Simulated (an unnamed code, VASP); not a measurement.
# As: VASP beside the unnamed code, part 2 of 2

Wanted: the spread between two codes on one cell, functional and k mesh. The cell is taken from a series of runs on this material, whose earlier steps may have relaxed, scaled, displaced or heated it; both programs get it as it stands.

VASP 6.6.1 and the unnamed code.

So far: Set-up; VASP: zone-centre phonons, PBE, pair 1; the unnamed code: zone-centre phonons, PBE, pair 1; Side by side.

## Step 5: VASP: zone-centre phonons, PBE, pair 2

Level of this step: PBE; plane waves and PAW (As) (VASP).

Second derivatives magnify differences that forces hide, and they need a tight electronic threshold.

The input, INCAR:

```
SYSTEM = As
PREC = Accurate
ENCUT = 500
EDIFF = 1E-08
NELM = 120
ISMEAR = 0
SIGMA = 0.01
LREAL = .FALSE.
ALGO = Normal
GGA = PE
NBANDS = 11
LORBIT = 11
LWAVE = .FALSE.
LCHARG = .FALSE.
ISIF = 2
IBRION = 8
LASPH = .TRUE.
GGA_COMPAT = .FALSE.
EFERMI = MIDGAP
NELMDL = -8
KPAR = 2
```

The input, POSCAR:

```
As
1.0
    3.7865506770      0.0000000000      0.0000000000
   -1.8932753385      3.1230943609      0.0000000000
    0.0000000000      0.0000000000     26.5800000000
As
2
Direct
    0.3318114073      0.6636228146      0.4019324336
    0.6681885927      0.3363771854      0.3505130141
```

The input, KPOINTS:

```
Automatic mesh
0
Gamma
9 9 1
0 0 0
```

The projector-augmented-wave data sets are As (PBE family, release 64).

Started as:

```bash
mpirun -np 2 vasp_std
```

Numbers of over 12 decimals in the logs are rounded to 6 here.

What it wrote:

```text
[... set-up lines as in an earlier step ...]
 entering main loop
       N       E                     dE             d eps       ncg     rms          rms(c)
DAV:   1     0.627464531208E+02    0.62746E+02   -0.27215E+03   550   0.556E+02
DAV:   2    -0.272358204303E+01   -0.65470E+02   -0.59084E+02   874   0.920E+01
DAV:   3    -0.929003733723E+01   -0.65665E+01   -0.65575E+01   852   0.399E+01
DAV:   4    -0.934761985329E+01   -0.57583E-01   -0.57561E-01   739   0.443E+00
[...]
DAV:  24    -0.929194196815E+01   -0.90484E-07   -0.74923E-10   699   0.725E-05    0.999E-06
DAV:  25    -0.929194198617E+01   -0.18017E-07    0.42868E-10   639   0.285E-05    0.381E-06
DAV:  26    -0.929194199027E+01   -0.41029E-08    0.55860E-10   507   0.112E-05
   1 F= -.92919420E+01 E0= -.92919420E+01  d E =0.000000E+00
 Linear response reoptimize wavefunctions to high precision
DAV:   1    -0.929194199163E+01   -0.13541E-08    0.58028E-10   653   0.563E-06
DAV:   2    -0.929194199159E+01    0.32742E-10    0.58112E-10   460   0.964E-07
 Linear response DOF=           3
 Linear response progress:
[...]
RMM:   8    -0.378841192557E-01    0.45111E-06   -0.16745E-09  1051   0.294E-04    0.306E-05
RMM:   9    -0.378841597577E-01   -0.40502E-07   -0.44202E-11  1051   0.683E-05    0.796E-06
RMM:  10    -0.378841528265E-01    0.69312E-08    0.26266E-10  1065   0.220E-05    0.279E-06
 first order change of Fermi-energy  -0.21282E+00
 force on displaced ion       1 direction 2 :   0.000  -7.563   0.454
 Linear response progress:
  Degree of freedom:   3/  3
       N       E                     dE             d eps       ncg     rms          rms(c)
RMM:   1    -0.656432888634E-01   -0.65643E-01    0.45195E-02  1239   0.107E+00
RMM:   2    -0.644402206383E-01    0.12031E-02   -0.18166E-03   939   0.245E-01    0.837E-02
RMM:   3    -0.639749965526E-01    0.46522E-03   -0.22347E-04   991   0.726E-02    0.498E-02
RMM:   4    -0.636377426799E-01    0.33725E-03   -0.25931E-04  1034   0.726E-02    0.142E-02
[...]
RMM:  16    -0.637063570844E-01   -0.23031E-07   -0.49294E-08  1095   0.234E-05    0.384E-06
RMM:  17    -0.637063366538E-01    0.20431E-07   -0.44753E-08  1106   0.216E-05    0.162E-06
RMM:  18    -0.637063464761E-01   -0.98223E-08   -0.27979E-08  1006   0.766E-06    0.100E-06
 first order change of Fermi-energy   0.27384E+01
 force on displaced ion       1 direction 3 :   0.000   0.451 -12.039
 Linear response finished
```

From OUTCAR (step 5):

```text
  Total       -1.5424012     -0.2815300      0.0978666      0.0000000     -0.0066658      0.0000000
  in kB       -7.8618377     -1.4349985      0.4988398      0.0000000     -0.0339766      0.0000000
  external PRESSURE =      -2.9326655 kB  Pullay stress =       0.0000000 kB

 POSITION                                       TOTAL-FORCE (eV/Angst)
 -----------------------------------------------------------------------------------
      0.00000      2.07256     10.68336         0.000000     -0.004833      0.072948
      1.89328      1.05054      9.31664        -0.000000      0.004833     -0.072948
 -----------------------------------------------------------------------------------
    total drift:                               -0.000000     -0.000000      0.000001

[... 1 part as in an earlier step ...]

[... 1 further part left out ...]
```

## Step 6: unnamed code: zone-centre phonons, PBE, pair 2

The same cell, functional and mesh now go to the unnamed code, which takes its cutoff from its data sets.

The cell is taken from a series of runs on this material, whose earlier steps may have relaxed, scaled, displaced or heated it; both programs get it as it stands.

The input, input.yaml:

```yaml
crystal:
  lattice:
    - [3.786550677, 0.0, 0.0]
    - [-1.8932753385, 3.1230943609, 0.0]
    - [0.0, 0.0, 26.58]
  atoms:
    - { symbol: As, position: [0.3318114073, 0.6636228146, 0.4019324336] }
    - { symbol: As, position: [0.6681885927, 0.3363771854, 0.3505130141] }
  periodic: [true, true, false]
kpoints:
  mp_grid: { grid: [9, 9, 1] }
hamiltonian:
  xc: pbe
  pseudopotentials: { kind: paw, paw: { folder: soft_1 } }
scf:
  occupations: { method: fixed }
output:
  eigenvalues: true
phonons:
  method: dfpt
```

Started as:

```bash
dft run input.yaml --threads 4 --pin off --max-ram 16384MiB --backend cpu --events-out ev --progress --plain --runs-dir out
```

What it wrote:

```text
[...]
Crystal: 2 atoms, lattice volume = 314.329 Å³
Basis set: ecut = 420 eV, 6121 PW (Γ), exchange–correlation on 54×54×360 points (8 copies of the dense FFT grid, shifted against one another)
Bands: 19, of which v1, the nominal top of the filled ones, is band 15 counted from 1 (14 counted from 0)
Symmetry: 4 space group operations
[...]
k-point 2: bands = [... 11 lower, -12.6151, -8.1338, -6.7900, -5.6161, -3.8526, -1.4057, -1.1801, 0.1953]
  k-point 24: bands = [... 11 lower, -13.6830, -8.5691, -8.3522, -6.1430, -2.3691, -2.1339, -0.5914, 1.4499]
[...]
ASR residual: 5.692e-5 → 0.000e0 eV/Å²; symmetrization residual: 4.038e-6 eV/Å²
[...]
ASR residual per site (eV/Å²): 4.12e-5 5.69e-5
  Γ frequencies (cm⁻¹): 0.00 0.00 0.00 220.20 231.38 293.37
[...]
[key lines of the parts left out:]
SCF converged after 9 iterations
Free energy (F): -9712.239244 eV
Fermi energy:    -5.443249 eV
```

Elapsed: 21 s, on 4 threads of Intel Xeon Platinum 8488C (Sapphire Rapids), shared host; peak memory 1 GiB.

## Step 7: Side by side

What differs besides the data sets and the points named for the pairs above, as far as they apply: the data sets hold 30 valence electrons in the unnamed code (on its PAW soft_1 files) and 10 in VASP. Total energies have different zeros and are not compared.

The two programs side by side:

```csv
quantity,unnamed code,VASP,difference
optical mode 1 (cm⁻¹),220.2,222.5,-1.02 %
optical mode 2 (cm⁻¹),231.4,233.6,-0.95 %
optical mode 3 (cm⁻¹),293.4,296.2,-0.95 %
```

Modes are paired by rising frequency, not by their patterns, so a pair may set unlike modes beside each other; they are those without the splitting of longitudinal modes. Where the cell holds vacuum, a pressure given here is an average over it and none of the material.

## Step 8: VASP: zone-centre phonons, PBE, pair 3

Second derivatives magnify differences that forces hide, and they need a tight electronic threshold.

INCAR is that of step 5.

The input, POSCAR:

```
As
1.0
    3.6062387400      0.0000000000      0.0000000000
   -1.8031193700      3.2792490789      0.0000000000
    0.0000000000      0.0000000000     26.5800000000
As
2
Direct
    0.3345098216      0.6690196430      0.4019351785
    0.6654901787      0.3309803572      0.3505102692
```

KPOINTS is that of step 5.

Started as:

```bash
mpirun -np 2 vasp_std
```

What it wrote:

```text
[... set-up lines as in an earlier step ...]
 entering main loop
       N       E                     dE             d eps       ncg     rms          rms(c)
DAV:   1     0.616053657352E+02    0.61605E+02   -0.26447E+03   550   0.550E+02
DAV:   2    -0.283407772403E+01   -0.64439E+02   -0.58496E+02   891   0.928E+01
DAV:   3    -0.926965620412E+01   -0.64356E+01   -0.64217E+01   826   0.397E+01
DAV:   4    -0.934621488277E+01   -0.76559E-01   -0.76539E-01   700   0.487E+00
[...]
DAV:  24    -0.929086046862E+01   -0.98574E-07   -0.91564E-10   645   0.774E-05    0.110E-05
DAV:  25    -0.929086048864E+01   -0.20026E-07    0.38985E-10   630   0.325E-05    0.583E-06
DAV:  26    -0.929086049269E+01   -0.40462E-08    0.55844E-10   484   0.119E-05
   1 F= -.92908605E+01 E0= -.92908605E+01  d E =0.000000E+00
 Linear response reoptimize wavefunctions to high precision
DAV:   1    -0.929086049402E+01   -0.13310E-08    0.58007E-10   685   0.572E-06
DAV:   2    -0.929086049395E+01    0.74124E-10    0.58709E-10   428   0.986E-07
 Linear response DOF=           3
 Linear response progress:
[...]
RMM:   9    -0.385509121980E-01   -0.32308E-07   -0.45058E-10  1034   0.782E-05    0.750E-06
RMM:  10    -0.385508982640E-01    0.13934E-07   -0.16228E-10  1075   0.214E-05    0.426E-06
RMM:  11    -0.385508959818E-01    0.22822E-08   -0.12641E-10  1022   0.165E-05    0.231E-06
 first order change of Fermi-energy   0.18719E+01
 force on displaced ion       1 direction 2 :   0.000  -6.832  -0.429
 Linear response progress:
  Degree of freedom:   3/  3
       N       E                     dE             d eps       ncg     rms          rms(c)
RMM:   1    -0.656677657450E-01   -0.65668E-01    0.44813E-02  1240   0.107E+00
RMM:   2    -0.644375233789E-01    0.12302E-02   -0.18198E-03   937   0.245E-01    0.837E-02
RMM:   3    -0.639720074024E-01    0.46552E-03   -0.22395E-04   990   0.727E-02    0.498E-02
RMM:   4    -0.636341201138E-01    0.33789E-03   -0.25988E-04  1032   0.726E-02    0.142E-02
[...]
RMM:  17    -0.637025945137E-01    0.20555E-07    0.25985E-09  1101   0.235E-05    0.155E-06
RMM:  18    -0.637026050120E-01   -0.10498E-07    0.80332E-09  1002   0.848E-06    0.934E-07
RMM:  19    -0.637026007734E-01    0.42387E-08    0.48245E-09   932   0.424E-06    0.773E-07
 first order change of Fermi-energy   0.44730E+01
 force on displaced ion       1 direction 3 :  -0.000  -0.432 -12.046
 Linear response finished
```

Parts of OUTCAR (step 8):

```text
  Total       -0.2106570     -1.6044118      0.0977993      0.0000000      0.0064027      0.0000000
  in kB       -1.0737487     -8.1779144      0.4984969      0.0000000      0.0326357      0.0000000
  external PRESSURE =      -2.9177221 kB  Pullay stress =       0.0000000 kB

 POSITION                                       TOTAL-FORCE (eV/Angst)
 -----------------------------------------------------------------------------------
      0.00000      2.19388     10.68344         0.000000      0.004663      0.072967
      1.80312      1.08537      9.31656         0.000000     -0.004663     -0.072967
 -----------------------------------------------------------------------------------
    total drift:                               -0.000000     -0.000000      0.000001

[... 1 part as in an earlier step ...]

[... 1 further part left out ...]
```

## Step 9: unnamed code: zone-centre phonons, PBE, pair 3

The same cell, functional and mesh now go to the unnamed code, which takes its cutoff from its data sets.

The cell is taken from a series of runs on this material, whose earlier steps may have relaxed, scaled, displaced or heated it; both programs get it as it stands.

input.yaml, the sections that differ from step 6:

```yaml
crystal:
  lattice:
    - [3.60623874, 0.0, 0.0]
    - [-1.80311937, 3.2792490789, 0.0]
    - [0.0, 0.0, 26.58]
  atoms:
    - { symbol: As, position: [0.3345098214, 0.6690196429, 0.4019351785] }
    - { symbol: As, position: [0.6654901786, 0.3309803571, 0.3505102692] }
  periodic: [true, true, false]
# kpoints, hamiltonian, scf, output, phonons: as in step 6
```

Started as:

```bash
dft run input.yaml --threads 4 --pin off --max-ram 16384MiB --backend cpu --events-out ev --progress --plain --runs-dir out
```

What it wrote:

```text
[...]
Crystal: 2 atoms, lattice volume = 314.329 Å³
Basis set: ecut = 420 eV, 6149 PW (Γ), exchange–correlation on 54×54×360 points (8 copies of the dense FFT grid, shifted against one another)
Bands: 19, of which v1, the nominal top of the filled ones, is band 15 counted from 1 (14 counted from 0)
Symmetry: 4 space group operations
[...]
k-point 2: bands = [... 11 lower, -12.7170, -8.3421, -6.2532, -5.7067, -3.3883, -1.4656, -1.1382, 0.1195]
  k-point 24: bands = [... 11 lower, -13.7247, -8.6334, -8.3781, -6.0752, -2.3861, -2.3135, -1.2074, 1.2634]
[...]
ASR residual: 2.412e-5 → 0.000e0 eV/Å²; symmetrization residual: 4.606e-6 eV/Å²
[...]
ASR residual per site (eV/Å²): 2.41e-5 2.38e-5
  Γ frequencies (cm⁻¹): 0.00 0.00 0.00 219.87 231.84 293.32
[...]
[key lines of the parts left out:]
SCF converged after 9 iterations
Free energy (F): -9712.238164 eV
Fermi energy:    -5.447608 eV
```

It took 19 s on 4 threads of Intel Xeon Platinum 8488C (Sapphire Rapids), shared host; peak memory 1 GiB.

## Step 10: Differences

What differs besides the data sets and the points named for the pairs above, as far as they apply: the data sets hold 30 valence electrons in the unnamed code (on its PAW soft_1 files) and 10 in VASP. Total energies have different zeros and are not compared.

Both answers:

```csv
quantity,unnamed code,VASP,difference
optical mode 1 (cm⁻¹),219.9,222.1,-1.02 %
optical mode 2 (cm⁻¹),231.8,234.1,-0.98 %
optical mode 3 (cm⁻¹),293.3,296.1,-0.95 %
```

Modes are paired by rising frequency, not by their patterns, so a pair may set unlike modes beside each other; they are those without the splitting of longitudinal modes. Where the cell holds vacuum, a pressure given here is an average over it and none of the material.

## Step 11: Results

| Property | Result |
| --- | --- |
| r.m.s. difference of the optical zone-centre modes, each program's sorted by frequency (zone-centre phonons, PBE, pair 1) | 2.5 cm⁻¹ |
| difference in optical mode 1 (zone-centre phonons, PBE, pair 1) | -1.0 % |
| r.m.s. difference of the optical zone-centre modes, each program's sorted by frequency (zone-centre phonons, PBE, pair 2) | 2.5 cm⁻¹ |
| difference in optical mode 1 (zone-centre phonons, PBE, pair 2) | -1.0 % |
| r.m.s. difference of the optical zone-centre modes, each program's sorted by frequency (zone-centre phonons, PBE, pair 3) | 2.5 cm⁻¹ |
| difference in optical mode 1 (zone-centre phonons, PBE, pair 3) | -1.0 % |

What this shows: The r.m.s. difference of the optical zone-centre modes, each program's sorted by frequency is 2.5 cm⁻¹ (zone-centre phonons, PBE, pair 1). The data sets hold unlike numbers of valence electrons (30 in the unnamed code and 10 in VASP), so part of the differences may come from the potentials. Among the rows given in per cent, the largest difference of the zone-centre phonons, PBE, pair 1 pair is in optical mode 1, -1.0 %. Among the rows given in per cent, the largest difference of the zone-centre phonons, PBE, pair 2 pair is in optical mode 1, -1.0 %. Among the rows given in per cent, the largest difference of the zone-centre phonons, PBE, pair 3 pair is in optical mode 1, -1.0 %. 2 further pairs of this series are not shown here. How closely two codes agree says nothing of how well the functional describes the real material.

[Lines on the potential files, build, host, timing and source positions are cut from VASP's logs without a mark.]

[Logs are printed without paths, hosts, clocks, repeated set-up lines and the standing remarks that a program may print on its own settings, such as how far it seeks lower states.]

[Hosts, paths, dates, database ids (printed as entryN), source tags and the programs' standing remarks are cut or masked in the printed files.]

[VASP runs that did not converge can be left out without a line of their own.]
